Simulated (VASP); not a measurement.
Consider the following.

Space group P6₃mc (No. 186); a = b = 2.542 Å, c = 4.205 Å, α = β = 90.00°, γ = 120.00°

| atom | site | symmetry | x | y | z |
|---|---|---|---|---|---|
| B | 2b | 3m. | 0.3333 | 0.6667 | 0.0002 |
| N | 2b | 3m. | 0.3333 | 0.6667 | 0.3748 |

Level of theory: PBEsol GGA, VASP's PBE PAW potentials (set 64) (plane waves; VASP). Run with 600 eV cut-off, 10×10×6 Γ-centred mesh, Gaussian smearing of 0.050 eV, potentials B N.

Each relaxation starts from this cell; other phases were not tried.

### Question
The cell is relaxed at 15 GPa. What happens?

### Answer
The volume per atom goes from 5.88 to 5.67 Å³ (-3.6 %), and the cell becomes a = 2.511 Å, b = 2.511 Å, c = 4.155 Å, α = 90.00°, β = 90.00°, γ = 120.00°, space group P6_3mc.

### Question
The cell is relaxed at 20 GPa. What happens?

### Answer
The volume per atom goes from 5.88 to 5.61 Å³ (-4.7 %), and the cell becomes a = 2.5017 Å, b = 2.5017 Å, c = 4.1396 Å, α = 90.00°, β = 90.00°, γ = 120.00°, space group P6_3mc.

Failed runs are left out, and for metals the shear rows, which the mesh's noise covers.

The compound is BN in the wurtzite structure, a metastable high-pressure form.
